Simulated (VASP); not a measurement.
A cell of Li3N (alpha) near equilibrium:

```yaml
crystal:
  lattice:
    - [1.81632, -3.14595, 0.00000]
    - [1.81632, 3.14595, 0.00000]
    - [0.00000, 0.00000, 3.86620]
  atoms:
    - { symbol: Li, position: [0.33333, 0.66667, 0.00000] }
    - { symbol: Li, position: [0.66667, 0.33333, 0.00000] }
    - { symbol: Li, position: [0.00000, 0.00000, 0.50000] }
    - { symbol: N, position: [0.00000, 0.00000, 0.00000] }
```

Computed with PBE GGA, VASP's PBE PAW potentials (set 64) (plane waves; VASP).

```json
[
 {"run": "as it is", "ΔE (meV/atom)": "0.0", "σxx": "-0.09", "σyy": "-0.09", "σzz": "-0.07", "largest shear component, with its sign (GPa)": "0.00", "largest force (eV/Å)": "0.000", "gap (eV)": "1.07"},
 {"run": "after one change", "ΔE (meV/atom)": "4.9", "σxx": "2.61", "σyy": "2.61", "σzz": "2.58", "largest shear component, with its sign (GPa)": "0.00", "largest force (eV/Å)": "0.000", "gap (eV)": "1.14"}
]
```
Stress is in GPa, positive when the cell is compressed; gaps are those on the k-mesh, and 0.00 means metallic. The cutoff is held at 600 eV, so any change of cell also changes the plane-wave basis, and ΔE is then rough and needn't match the work done by the stress.

Question: Name the change that produced these shifts.
(A) isotropic strain of +1.5 %
(B) isotropic strain of -1.5 %
(C) atom 3 (Li) moved by 0.075 Å along z
(D) atom 4 (N) moved by 0.200 Å along z

Answer: B, isotropic strain of -1.5 %

The compound is Li3N in the alpha structure.
